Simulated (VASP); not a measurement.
Here is the system:

```yaml
crystal:
  lattice:
    - [4.84564, 0.00000, 0.00000]
    - [0.00000, 4.84564, 0.00000]
    - [0.00000, 0.00000, 3.28050]
  atoms:
    - { symbol: Mn, position: [0.00000, 0.00000, 0.00000], spin: 4.5 }
    - { symbol: Mn, position: [0.50000, 0.50000, 0.50000], spin: -4.5 }
    - { symbol: F, position: [0.30360, 0.30360, 0.00000] }
    - { symbol: F, position: [0.80360, 0.19640, 0.50000] }
    - { symbol: F, position: [0.19640, 0.80360, 0.50000] }
    - { symbol: F, position: [0.69640, 0.69640, 0.00000] }
```

The numbers are results of PBEsol GGA, VASP's PBE PAW potentials (set 64) (plane waves; VASP 6.6.1), not measurements. Numerical set-up: 520 eV cut-off, 5×5×8 Γ-centred mesh, tetrahedra with Blöchl corrections, potentials Mn_pv F.

The cores are frozen, which limits the accuracy of field gradients.

Task: Give the principal components of the electric field gradient (V/Å²) and the asymmetry η at each nucleus.

Result: 
| atom | Vxx | Vyy | Vzz | η |
|---|---|---|---|---|
| Mn1 | -12.6 | -11.7 | 24.3 | 0.04 |
| Mn2 | -12.6 | -11.7 | 24.3 | 0.04 |
| F3 | 46.6 | 17.9 | -64.6 | 0.445 |
| F4 | 46.6 | 17.9 | -64.6 | 0.445 |
| F5 | 46.6 | 17.9 | -64.6 | 0.445 |
| F6 | 46.6 | 17.9 | -64.6 | 0.445 |

The compound is MnF2 in the rutile structure. It was relaxed first.
